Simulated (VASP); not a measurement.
A convergence study with VASP on Sn (diamond): one setting is varied, all else stays as given below, so the limit is that of these other settings. Each run relaxes cell and ions; the cell shown is the tightest run's result. The basis is that of the starting cell, so low cut-offs carry a Pulay error.

```
Sn
1.0
    0.00000     3.32803     3.32803
    3.32803     0.00000     3.32803
    3.32803     3.32803     0.00000
Sn
2
Cartesian
  0.00000   0.00000   0.00000
  1.66402   1.66402   1.66402
```

Computed with PBE GGA, VASP's PBE PAW potentials (set 64) (plane waves; VASP). The tightest run used: 700 eV cut-off, 6×6×6 Γ-centred mesh, Gaussian smearing of 0.050 eV, potentials Sn_d.

The reference is ENCUT = 700, which took about 70 core-seconds. Costs are core time on shared hosts, one run each; read them as rough ratios.

**Question.** Of the settings ENCUT = 200; ENCUT = 250; ENCUT = 300; ENCUT = 350; ENCUT = 400; ENCUT = 450; ENCUT = 500; ENCUT = 550; ENCUT = 600; ENCUT = 650; ENCUT = 700, which is the lowest that keeps the difference from the reference in relaxed volume (Å³/atom) within 0.1 from there on, and what does it cost?

**Answer.** ENCUT = 450; its cost over the reference is about 1/3.
```
setting      difference in relaxed volume (Å³/atom)  cost over the reference
-----------  --------------------------------------  -----------------------
ENCUT = 200                                   5.446                about 1/2
ENCUT = 250                                   0.640                about 1/8
ENCUT = 300                                   0.208                about 1/4
ENCUT = 350                                   0.394                about 1/5
ENCUT = 400                                   0.144                about 1/4
ENCUT = 450                                   0.005                about 1/3
ENCUT = 500                                   0.023     within a factor of 2
ENCUT = 550                                   0.044                about 1/2
ENCUT = 600                                   0.027     within a factor of 2
ENCUT = 650                                   0.005     within a factor of 2
ENCUT = 700                                   0.000                reference
```

The compound is Sn in the diamond structure, grey tin, stable below 13 °C.
